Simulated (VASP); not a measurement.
OSZICAR of a VASP run on NiAl (CsCl type):

OSZICAR:
```
       N       E                     dE             d eps       ncg     rms          rms(c)
DAV:   1     0.399500531089E+02    0.39950E+02   -0.57909E+03  1736   0.139E+03
DAV:   2    -0.117981036930E+02   -0.51748E+02   -0.48940E+02  1706   0.210E+02
DAV:   3    -0.130978250502E+02   -0.12997E+01   -0.12892E+01  1982   0.433E+01
DAV:   4    -0.131191167070E+02   -0.21292E-01   -0.21283E-01  1912   0.494E+00
DAV:   5    -0.131197349486E+02   -0.61824E-03   -0.61823E-03  1902   0.879E-01    0.140E+01
DAV:   6    -0.143029620901E+02   -0.11832E+01   -0.57067E+01  1846   0.138E+02    0.140E+01
DAV:   7    -0.113802279791E+02    0.29227E+01   -0.16125E+01  1852   0.808E+01    0.123E+00
DAV:   8    -0.113717911586E+02    0.84368E-02   -0.27671E-01  1936   0.651E+00    0.114E+00
DAV:   9    -0.113547135754E+02    0.17078E-01   -0.55280E-02  1942   0.403E+00    0.189E-01
DAV:  10    -0.113544383628E+02    0.27521E-03   -0.94749E-04  1856   0.455E-01    0.119E-01
DAV:  11    -0.113544289092E+02    0.94536E-05   -0.70948E-05  2398   0.134E-01    0.384E-02
DAV:  12    -0.113544261693E+02    0.27399E-05   -0.10293E-05  1832   0.527E-02    0.642E-03
DAV:  13    -0.113544261960E+02   -0.26778E-07   -0.20515E-07   924   0.513E-03
   1 F= -.74978108E+01 E0= -.74977612E+01  d E =-.749781E+01
```

**Question.** Which electronic solver shows in the log?

**Answer.** It is blocked Davidson (ALGO = Normal, or the opening steps of other solvers). The INCAR had ALGO = Normal.

**Question.** How was spin treated?

**Answer.** Without spin polarisation: there is no mag entry.

**Question.** Can the final energy be trusted as converged?

**Answer.** The calculation finished and met its thresholds. It stopped with EDIFF = 1E-6, NELM = 100, NSW = 40 and EDIFFG = -0.02 after 1 ionic step (PBEsol GGA, plane waves, VASP's PBE PAW potentials (set 64)).

The compound is NiAl in the CsCl type structure. This run relaxes it under an external pressure of 30 GPa (PSTRESS = 300), so F and E0 in the last line include the pV term and lie above the electronic energy of the last DAV step. The run is not spin-polarised, so no magnetic state was tried. The electron count is odd and the run is not spin-polarised, which forces a metal.
